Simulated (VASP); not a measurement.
Set up this calculation in VASP 6.6.1, as the native input.

* Task: single point
* Functional: PBE
* Potentials or basis: VASP PAW PBE potentials, release 64 (Tl_d, Ga_d)
* Cutoff: 520 eV
* k mesh: 7 × 7 × 7
* Occupations: fermi-dirac, width 0.05 eV
* Spin: no spin polarisation
* Further INCAR settings: ALGO = Normal; EDIFF = 1e-07; NBANDS = 26

The structure of Tl2Ga lies in POSCAR:

```
Tl2Ga
1.0
    2.2712950800      1.3113328200      3.1751935900
   -2.2712950800      1.3113328200      3.1751935900
    0.0000000000     -2.6226656500      3.1751935900
Tl Ga
2 1
Direct
    0.3543659200      0.3543659200      0.3543659200
    0.6456340800      0.6456340800      0.6456340800
    0.5000000000      0.5000000000      0.5000000000
```

The cell was built by a generator and needn't be a form met in nature.

One way to write it, as run:

INCAR

```
  ALGO = Normal
  EDIFF = 1E-7
  ENCUT = 520
  GGA = PE
  ISIF = 2
  ISMEAR = -1
  LASPH = T
  LCHARG = F
  LREAL = F
  LWAVE = F
  NBANDS = 26
  NELM = 60
  PREC = Accurate
  SIGMA = 0.05
```

KPOINTS

```
k-points
0
Gamma
  7 7 7
```

Potentials or basis: VASP PAW PBE potentials, release 64 (Tl_d, Ga_d).

Run with:

```bash
$ cat potpaw_PBE.64/Tl_d/POTCAR potpaw_PBE.64/Ga_d/POTCAR > POTCAR
$ mpirun -np 1 vasp_std > vasp.out
```

It gave:

```json
{
 "Pressure": "318.8 GPa",
 "Largest force": "105.670 eV/Å",
 "Band gap on the k mesh": "none (metal or under the smearing width)"
}
```

Caveat: the pressure on the cell as given is tens of GPa; forces of over 1 eV/Å show positions far from the minimum, so gaps and moduli don't describe the material at rest.

Run time: 46 s on 1 thread of Intel(R) Xeon(R) Platinum 8488C (Sapphire Rapids) (shared host), peak memory 0.21 GiB.
